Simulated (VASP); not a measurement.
A convergence study with VASP on Mg2Si (antifluorite): a few settings are varied, all else stays as given below, so the limit is that of these other settings. The cell's lengths are 1 % over those of the tabulated start and one atom is moved, so it is off equilibrium.

```
CELL_PARAMETERS angstrom
      0.00000     3.20675     3.20675
      3.20675     0.00000     3.20675
      3.20675     3.20675     0.00000
ATOMIC_POSITIONS crystal
  Mg 0.25000 0.25000 0.25000
  Mg 0.75000 0.75000 0.75000
  Si 0.99055 0.00945 0.00945
```

Calculation: PBEsol GGA, VASP's PBE PAW potentials (set 64) (plane waves; VASP). The last row used: LREAL = Auto, 600 eV cut-off, 5×5×5 Γ-centred mesh, Gaussian smearing of 0.050 eV, potentials Mg Si.

| setting | E (eV/atom) | pressure (GPa) | plane waves |
|---|---|---|---|
| ENCUT = 300, LREAL = .FALSE., PREC = Normal | -3.1947 | -2.17 | 794 |
| ENCUT = 400, LREAL = .FALSE., PREC = Normal | -3.1953 | -2.14 | 1243 |
| ENCUT = 500, LREAL = .FALSE., PREC = Normal | -3.1953 | -2.15 | 1692 |
| ENCUT = 600, LREAL = .FALSE., PREC = Normal | -3.1954 | -2.15 | 2229 |
| ENCUT = 300, LREAL = .FALSE., PREC = Accurate | -3.1947 | -2.17 | 794 |
| ENCUT = 400, LREAL = .FALSE., PREC = Accurate | -3.1953 | -2.14 | 1243 |
| ENCUT = 500, LREAL = .FALSE., PREC = Accurate | -3.1953 | -2.15 | 1692 |
| ENCUT = 600, LREAL = .FALSE., PREC = Accurate | -3.1954 | -2.15 | 2229 |
| ENCUT = 300, LREAL = Auto, PREC = Normal | -3.1954 | -2.18 | 794 |
| ENCUT = 400, LREAL = Auto, PREC = Normal | -3.1955 | -2.13 | 1243 |
| ENCUT = 500, LREAL = Auto, PREC = Normal | -3.1954 | -2.14 | 1692 |
| ENCUT = 600, LREAL = Auto, PREC = Normal | -3.1952 | -2.15 | 2229 |
| ENCUT = 300, LREAL = Auto, PREC = Accurate | ? | -2.17 | 794 |
| ENCUT = 400, LREAL = Auto, PREC = Accurate | -3.1956 | -2.14 | 1243 |
| ENCUT = 500, LREAL = Auto, PREC = Accurate | -3.1954 | -2.15 | 1692 |
| ENCUT = 600, LREAL = Auto, PREC = Accurate | -3.1955 | ? | 2229 |

**Question.** Fill in the missing entries.

**Answer.** 
- ENCUT = 300, LREAL = Auto, PREC = Accurate, E (eV/atom): -3.1949
- ENCUT = 600, LREAL = Auto, PREC = Accurate, pressure (GPa): -2.16

Left out are rungs that failed or repeat a setting and relaxations that didn't move; long series are thinned to 24 rows.

The compound is Mg2Si in the antifluorite structure. The cell was not relaxed at this level, it is distorted from the ideal structure.
